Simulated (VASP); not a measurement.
Shape and ions are relaxed at each volume.

```
AlB2
1.0
    1.50416    -2.60528     0.00000
    1.50416     2.60528     0.00000
    0.00000     0.00000     3.29084
Al B
1 2
Direct
  0.00000   0.00000   0.00000
  0.33333   0.66667   0.50000
  0.66667   0.33333   0.50000
```

All values below come from PBE GGA, VASP's PBE PAW potentials (set 64) (plane waves; VASP). Numerical set-up: 520 eV cut-off, 12×12×9 Γ-centred mesh, first-order Methfessel-Paxton smearing of 0.10 eV, potentials Al B.

### Question
Give the energy at these volumes per atom, relative to the lowest: 8.07, 8.33, 8.59, 8.85, 9.10 Å³.

### Answer
19.1, 4.5, 0.0, 3.5, 14.2 meV/atom. A third-order Birch-Murnaghan fit gives B0 = 171 GPa and B0′ = 4.8.

The compound is AlB2 in the AlB2 type structure. It was relaxed first.
